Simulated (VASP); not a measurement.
**A VASP study of LiSbSeS (PBE): structure first, properties next**

What structure does LiSbSeS take at this level, and what are its properties? The steps: rough relaxation of the start cell, relaxing cell and atoms (PBE), density, ELF and potential (PBE), band structure (PBE), density of states (PBE), field gradients at the nuclei (PBE), volume scan with PBE, fit for PBE and independent-particle dielectric function (PBE). The cell is invented: it takes the structure of a Materials Project entry for AgSbSeS (space group 123 there), with some of its atoms replaced by other elements, volume scaled by an estimate. It may not be a known or stable phase.

Method: PBE; plane waves and PAW (Sb, Se, S, Li_sv); invented cell, in VASP 6.6.1.

**1. The starting structure**

Before any relaxation, the start is as follows. It takes space group P4/mmm (No. 123, tetragonal). The conventional cell has a = 3.850 Å, b = 3.850 Å, c = 5.631 Å, α = 90.00°, β = 90.00°, γ = 90.00°. Nearest to Sb lie 4 S at 2.72 Å and 2 Se at 2.82 Å. Se has 4 Li at 2.72 Å and 2 Sb at 2.82 Å nearest. S has 4 Sb at 2.72 Å and 2 Li at 2.82 Å nearest. Nearest to Li lie 4 Se at 2.72 Å and 2 S at 2.82 Å. It derives from AgSbSeS. it takes the structure of a Materials Project entry for AgSbSeS (space group 123 there), with some of its atoms replaced by other elements, volume scaled by an estimate. Farther neighbours and most contacts between anions are not listed.

Structure file:

```xyz
4
Lattice="3.8505 0.0000 0.0000 0.0000 3.8505 0.0000 0.0000 0.0000 5.6314" Properties=species:S:1:pos:R:3 pbc="T T T"
Sb    1.9252    1.9252    2.8157
Se    1.9252    1.9252    0.0000
S     0.0000    0.0000    2.8157
Li    0.0000    0.0000    0.0000
```

**2. Rough relaxation of the start cell**

The start is only an estimate, so a cheap relaxation brings it near a minimum before any careful run. PBE, the usual starting point, adds the gradient of the density.

Input file INCAR:

```
SYSTEM = LiSbSeS
PREC = Normal
ENCUT = 650
EDIFF = 1E-05
NELM = 60
ISMEAR = 0
SIGMA = 0.05
LREAL = .FALSE.
ALGO = Fast
GGA = PE
NBANDS = 16
LORBIT = 11
LWAVE = .FALSE.
LCHARG = .FALSE.
KPAR = 2
IBRION = 2
NSW = 40
ISIF = 3
EDIFFG = -0.04
```

Input file POSCAR:

```
LiSbSeS
1.0
    3.8504520000      0.0000000000      0.0000000000
    0.0000000000      3.8504520000      0.0000000000
    0.0000000000      0.0000000000      5.6313890000
Sb Se S Li
1 1 1 1
Direct
    0.5000000000      0.5000000000      0.5000000000
    0.5000000000      0.5000000000      0.0000000000
    0.0000000000      0.0000000000      0.5000000000
    0.0000000000      0.0000000000      0.0000000000
```

Input file KPOINTS:

```
Automatic mesh
0
Gamma
4 4 3
0 0 0
```

The projector-augmented-wave data sets are Sb, Se, S and Li_sv (PBE family, release 64).

Command:

```sh
mpirun -np 2 vasp_std
```

Log:

```text
[banner, memory and clock lines left out]
running    2 mpi-ranks, on    1 nodes
 distrk:  each k-point on    1 cores,    2 groups
 distr:  one band on    1 cores,    1 groups

 POSCAR found type information on POSCAR SbSeS Li
 POSCAR found :  4 types and       4 ions
 LDA part: xc-table for (Slater+PW92), standard interpolation
 POSCAR, INCAR and KPOINTS ok, starting setup
 FFT: planning ... GRIDC
 FFT: planning ... GRID_SOFT
 FFT: planning ... GRID
 WAVECAR not read
 entering main loop
       N       E                     dE             d eps       ncg     rms          rms(c)
DAV:   1     0.102894423250E+03    0.10289E+03   -0.85215E+03   384   0.130E+03
DAV:   2    -0.927442428072E+01   -0.11217E+03   -0.10779E+03   536   0.199E+02
DAV:   3    -0.168132951453E+02   -0.75389E+01   -0.75075E+01   560   0.558E+01
DAV:   4    -0.171029818799E+02   -0.28969E+00   -0.28955E+00   576   0.101E+01
DAV:   5    -0.171058131111E+02   -0.28312E-02   -0.28311E-02   544   0.100E+00    0.691E+00
RMM:   6    -0.162105085131E+02    0.89530E+00   -0.98109E-01   385   0.401E+00    0.446E+00
RMM:   7    -0.161348735207E+02    0.75635E-01   -0.51006E-01   406   0.300E+00    0.204E+00
RMM:   8    -0.161314751040E+02    0.33984E-02   -0.95309E-02   413   0.166E+00    0.546E-01
RMM:   9    -0.161208507202E+02    0.10624E-01   -0.19347E-02   424   0.846E-01    0.170E-01
RMM:  10    -0.161213801440E+02   -0.52942E-03   -0.84149E-03   445   0.465E-01    0.125E-01
RMM:  11    -0.161212923196E+02    0.87824E-04   -0.21830E-03   429   0.260E-01    0.527E-02
RMM:  12    -0.161213761214E+02   -0.83802E-04   -0.87866E-04   443   0.142E-01    0.190E-02
RMM:  13    -0.161214152887E+02   -0.39167E-04   -0.35768E-04   393   0.828E-02    0.139E-02
RMM:  14    -0.161214296761E+02   -0.14387E-04   -0.14436E-04   346   0.531E-02    0.833E-03
RMM:  15    -0.161214359481E+02   -0.62720E-05   -0.62011E-05   319   0.377E-02
   1 F= -.16121436E+02 E0= -.16121433E+02  d E =-.161214E+02
 curvature:   0.00 expect dE= 0.000E+00 dE for cont linesearch  0.000E+00
 trial: gam= 0.00000 g(F)=  0.000E+00 g(S)=  0.118E+00 ort = 0.000E+00 (trialstep = 0.100E+01)
 search vector abs. value=  0.118E+00
 bond charge predicted
       N       E                     dE             d eps       ncg     rms          rms(c)
DAV:   1    -0.163078294310E+02   -0.18640E+00   -0.57876E+00   424   0.147E+01    0.209E+00
RMM:   2    -0.162180620496E+02    0.89767E-01   -0.21511E-01   411   0.314E+00    0.105E+00
RMM:   3    -0.161862461087E+02    0.31816E-01   -0.87873E-02   423   0.184E+00    0.284E-01
RMM:   4    -0.161852543064E+02    0.99180E-03   -0.17311E-02   443   0.888E-01    0.168E-01
RMM:   5    -0.161856232785E+02   -0.36897E-03   -0.43324E-03   458   0.424E-01    0.815E-02
RMM:   6    -0.161858269086E+02   -0.20363E-03   -0.18601E-03   471   0.244E-01    0.218E-02
RMM:   7    -0.161859458741E+02   -0.11897E-03   -0.94438E-04   424   0.153E-01    0.161E-02
RMM:   8    -0.161860048404E+02   -0.58966E-04   -0.46655E-04   362   0.104E-01    0.673E-03
RMM:   9    -0.161860376037E+02   -0.32763E-04   -0.25358E-04   356   0.733E-02    0.305E-03
RMM:  10    -0.161860535179E+02   -0.15914E-04   -0.12111E-04   295   0.529E-02    0.150E-03
RMM:  11    -0.161860621657E+02   -0.86478E-05   -0.67213E-05   263   0.425E-02
   2 F= -.16186062E+02 E0= -.16186062E+02  d E =-.646262E-01
[...]
3 F= -.16187330E+02 E0= -.16187330E+02  d E =-.658942E-01
 curvature:  -0.56 expect dE=-0.923E-03 dE for cont linesearch -0.384E-06
 trial: gam= 0.01635 g(F)=  0.187E-65 g(S)=  0.164E-02 ort =-0.284E-03 (trialstep = 0.103E+01)
 search vector abs. value=  0.167E-02
 bond charge predicted
       N       E                     dE             d eps       ncg     rms          rms(c)
DAV:   1    -0.161904801011E+02   -0.31565E-02   -0.77455E-02   416   0.169E+00    0.297E-01
RMM:   2    -0.161884363692E+02    0.20437E-02   -0.38347E-03   418   0.403E-01    0.143E-01
RMM:   3    -0.161879491319E+02    0.48724E-03   -0.18831E-03   431   0.262E-01    0.457E-02
RMM:   4    -0.161879294990E+02    0.19633E-04   -0.29496E-04   443   0.123E-01    0.299E-02
RMM:   5    -0.161879396671E+02   -0.10168E-04   -0.11089E-04   382   0.659E-02    0.138E-02
RMM:   6    -0.161879435985E+02   -0.39314E-05   -0.31780E-05   308   0.411E-02
   4 F= -.16187944E+02 E0= -.16187944E+02  d E =-.613426E-03
 trial-energy change:   -0.000613  1 .order   -0.000593   -0.001693    0.000507
 step:   0.7953(harm=  0.7953)  dis= 0.00000  next Energy=   -16.187982 (dE=-0.651E-03)
 reached required accuracy - stopping structural energy minimisation
```

Wall time 18 s (2 MPI ranks of AMD EPYC 7R43, shared host); peak memory 0.28 GiB.

The logs omit lines about the potential files and the build; timing stands in the text.

From OUTCAR (step 2):

```text
ion  position               nearest neighbor table
   1  0.500  0.500  0.500-   3 2.72   3 2.72   3 2.72   3 2.72   2 2.82   2 2.82
   2  0.500  0.500  0.000-   1 2.82   1 2.82
   3  0.000  0.000  0.500-   1 2.72   1 2.72   1 2.72   1 2.72
   4  0.000  0.000  0.000-

  LATTYP: Found a simple tetragonal cell.
 ALAT       =     3.8504520000
 C/A-ratio  =     1.4625267371

 Subroutine GETGRP returns: Found 16 space group operations
 (whereof 16 operations were pure point group operations)

The static configuration has the point symmetry D_4h.

 Found     12 irreducible k-points:

   k-points           NKPTS =     12   k-points in BZ     NKDIM =     12   number of bands    NBANDS=     16

   dimension x,y,z NGX =    24 NGY =   24 NGZ =   36
   dimension x,y,z NGXF=    48 NGYF=   48 NGZF=   72

   ENCUT  =  650.0 eV  47.77 Ry    6.91 a.u.   8.00  8.00 11.71*2*pi/ulx,y,z

   NELECT =      20.0000    total number of electrons

 k-points in reciprocal lattice and weights: Automatic mesh
   0.00000000  0.00000000  0.00000000       0.021
   0.25000000  0.00000000  0.00000000       0.083
   0.50000000  0.00000000  0.00000000       0.042
   0.25000000  0.25000000  0.00000000       0.083
   0.50000000  0.25000000  0.00000000       0.083
   0.50000000  0.50000000  0.00000000       0.021
   0.00000000  0.00000000  0.33333333       0.042
   0.25000000  0.00000000  0.33333333       0.167
   0.50000000  0.00000000  0.33333333       0.083
   0.25000000  0.25000000  0.33333333       0.167
   0.50000000  0.25000000  0.33333333       0.167
   0.50000000  0.50000000  0.33333333       0.042

 average (electrostatic) potential at core
       1 -88.8560       2 -52.7370       3 -86.8362       4 -59.9173

 E-fermi :   4.4769

 k-point     1 :       0.0000    0.0000    0.0000
  band No.  band energies     occupation
    ...
      6       0.7890      2.00000
      7       0.7890      2.00000
      8       3.2701      2.00000
      9       4.1570      2.00000
     10       4.1570      2.00000
     11       8.0845      0.00000
     12       8.8492      0.00000
     13       9.1424      0.00000
     14       9.1424      0.00000
     15      11.0879      0.00000
    ...

 k-point     2 :       0.2500    0.0000    0.0000
  band No.  band energies     occupation
    ...
      6       1.3284      2.00000
      7       1.7987      2.00000
      8       2.7342      2.00000
      9       3.2563      2.00000
     10       4.1612      2.00000
     11       7.0909      0.00000
     12       7.1310      0.00000
     13       9.4756      0.00000
     14      10.3186      0.00000
     15      10.5122      0.00000
    ...

 k-point     3 :       0.5000    0.0000    0.0000
  band No.  band energies     occupation
    ...
      6       1.7549      2.00000
      7       1.9723      2.00000
      8       2.3612      2.00000
      9       3.5301      2.00000
     10       4.0307      2.00000
     11       5.0369      0.00000
     12       6.0255      0.00000
     13      10.1805      0.00000
     14      10.3150      0.00000
     15      11.1014      0.00000
    ...

  Total        0.0118862      0.0118862      0.1097233      0.0000000     -0.0000000      0.0000000
  in kB        0.2212868      0.2212868      2.0427382      0.0000000     -0.0000000      0.0000000
  external PRESSURE =       0.8284372 kB  Pullay stress =       0.0000000 kB

  energy-cutoff  :      650.00
  volume of cell :       86.06
      direct lattice vectors                 reciprocal lattice vectors
     3.954860083 -0.000000000 -0.000000000     0.252853446  0.000000000  0.000000000
     0.000000000  3.954860083 -0.000000000     0.000000000  0.252853446  0.000000000
    -0.000000000 -0.000000000  5.502174245     0.000000000  0.000000000  0.181746334

 POSITION                                       TOTAL-FORCE (eV/Angst)
 -----------------------------------------------------------------------------------
      1.97743      1.97743      2.75109        -0.000000     -0.000000      0.000000
      1.97743      1.97743     -0.00000         0.000000      0.000000      0.000000
     -0.00000     -0.00000      2.75109         0.000000      0.000000      0.000000
     -0.00000     -0.00000      5.50217        -0.000000     -0.000000      0.000000
 -----------------------------------------------------------------------------------
    total drift:                               -0.000000     -0.000000      0.000000

  FREE ENERGIE OF THE ION-ELECTRON SYSTEM (eV)
  ---------------------------------------------------
  free  energy   TOTEN  =       -16.1879435985 eV

  energy  without entropy=      -16.1879434446  energy(sigma->0) =      -16.18794352

 reached required accuracy - stopping structural energy minimisation

 total charge
# of ion       s       p       d       tot
------------------------------------------
    1        1.300   0.892   0.064   2.256
    2        1.470   2.351   0.021   3.843
    3        1.353   2.326   0.000   3.679
    4        2.008   0.037   0.000   2.045
--------------------------------------------------
tot          6.131   5.606   0.085  11.822

[... 3 further parts left out ...]
```

CONTCAR:

```
LiSbSeS
   1.00000000000000
     3.9548600833832368   -0.0000000000000000   -0.0000000000000000
     0.0000000000000000    3.9548600833832368   -0.0000000000000000
    -0.0000000000000000   -0.0000000000000000    5.5021742452294644
  Sb              Se              S               Li
     1     1     1     1
Direct
     0.5000000000000000    0.5000000000000000    0.5000000000000000
     0.5000000000000000    0.5000000000000000    0.0000000000000000
     0.0000000000000000    0.0000000000000000    0.5000000000000000
     0.0000000000000000    0.0000000000000000    1.0000000000000000
```

The gap is read on the k-mesh alone, so it is an upper bound where the band edges lie off the mesh. This relaxation is a rough one on cheap settings, only to bring the start near its minimum. The run keeps the 16 symmetry operations of its start, so it cannot find a distortion of lower symmetry.

The steps of the relaxation:

```
step  energy less that of the first step (eV)  largest force (eV/Å)  pressure (GPa)  volume (Å³)
   1                                   0.0000                0.0000            1.71        83.49
   2                                  -0.0646                0.0000           -0.12        86.17
   3                                  -0.0659                0.0000           -0.35        86.62
   4                                  -0.0665                0.0000            0.08        86.06
```

```
conventional cell, symmetrised  before  after  change
                         a (Å)   3.850  3.955  +2.7 %
                         b (Å)   3.850  3.955  +2.7 %
                         c (Å)   5.631  5.502  -2.3 %
              volume (Å³/atom)   20.87  21.51  +3.1 %
```

Final coordinates:

```
Sb Se S Li
1.0
     3.95486    0.00000    0.00000
     0.00000    3.95486    0.00000
     0.00000    0.00000    5.50217
Sb Se S Li
1 1 1 1
Direct
  0.50000 0.50000 0.50000
  0.50000 0.50000 0.00000
  0.00000 0.00000 0.50000
  0.00000 0.00000 0.00000
```

A gap read on the k-mesh alone can miss the band edges.

Numbers from this step:

- electrons: 20
- bands: 16
- irreducible k-points: 12
- symmetry operations: 16
- free energy (TOTEN): -16.19 eV
- Fermi energy: 4.477 eV
- pressure: 0.08284 GPa
- metallic: no
- valence top at k: 0.5, 0, 0.3333
- conduction bottom at k: 0.5, 0, 0.3333
- least direct gap at k: 0.5, 0, 0.3333
- SCF cycles over all ionic steps: 38
- gap on the k-mesh: 0.3213 eV
- least direct gap on the k-mesh: 0.3213 eV

It ends with forces that vanish by symmetry and a pressure of 0.08 GPa.

[end of part 1 of 6]

[Lines on the potential files, build, host, timing and source positions are cut from VASP's logs without a mark.]

[Logs are printed without paths, hosts, clocks, repeated set-up lines and the standing remarks that a program may print on its own settings, such as how far it seeks lower states.]

[Hosts, paths, dates, database ids (printed as entryN), source tags and the programs' standing remarks are cut or masked in the printed files.]

[A measured line is paired with the nearest computed mode of its activity, which favours agreement.]

[In band tables of VASP the shares of atoms and orbitals are scaled to a sum of 1 inside the atoms' spheres.]
